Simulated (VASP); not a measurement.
**AlAs (space group F-43m): computed properties**

Computed with LDA (Ceperley-Alder, Perdew-Zunger), VASP's LDA PAW potentials (set 64) (plane waves; VASP).

```json
{
 "space_group": "F-43m (216)",
 "cell": "a = 5.6375 Å, b = 5.6375 Å, c = 5.6375 Å, α = 90.00°, β = 90.00°, γ = 90.00°",
 "volume_per_atom": "22.40 Å³/atom",
 "band gap (over mesh and band path)": "1.32 eV",
 "smallest direct gap (over mesh and band path)": "1.98 eV",
 "band_edge_character_without_spin_orbit_coupling": "indirect, Γ to X",
 "band_gap_with_spin_orbit_coupling": "1.22 eV",
 "density": "3.78 g/cm³",
 "optical Γ-point spectrum": "359 (×3) cm⁻¹ (without LO–TO splitting, which raises the LO mode in this polar crystal)"
}
```

```yaml
crystal:
  lattice:
    - [0.00000, 2.81873, 2.81873]
    - [2.81873, 0.00000, 2.81873]
    - [2.81873, 2.81873, 0.00000]
  atoms:
    - { symbol: Al, position: [0.00000, 0.00000, 0.00000] }
    - { symbol: As, position: [0.75000, 0.75000, 0.75000] }
```

The structure comes from a computed database's AlAs entry (F-43m); how it stands against other phases isn't given here. It was relaxed first. Symmetry was kept, so distortions that lower it aren't found.
